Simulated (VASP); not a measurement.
**Question.** What does PBEsol GGA, VASP's PBE PAW potentials (set 64) (VASP 6.6.1) give for AuZn (CsCl type)?

**Answer.** 
| Item | Value |
|---|---|
| space group | Pm-3m (221) |
| cell | a = b = c = 3.1270 Å, α = β = γ = 90.00° |
| volume per atom | 15.29 Å³/atom |
| band gap (over mesh and band path) | none (metal, semimetal or under 0.01 eV) |
| band gap with spin-orbit coupling | none (metallic) |
| density | 14.25 g/cm³ |
| optical Γ-point spectrum | 144 (×3) cm⁻¹ |
| C11 | 126 GPa |
| C12 | 152 GPa |
| C44 | 59.0 GPa |
Finite-difference elastic constants of metals are sensitive to mesh and smearing; shear constants can be off by tens of GPa. Here C11 comes out below C12, which would make the cubic cell unstable to tetragonal shear. The difference is small enough that its sign isn't settled by this one run (13×13×13 k-mesh, tetrahedron method). Unless said otherwise, spin-orbit coupling is left out, though it shifts the bands of the heavy elements here.

The compound is AuZn in the CsCl type structure. It was relaxed first. Symmetry was kept, so distortions that lower it aren't found. The electron count is odd and the run is not spin-polarised, which forces a metal.
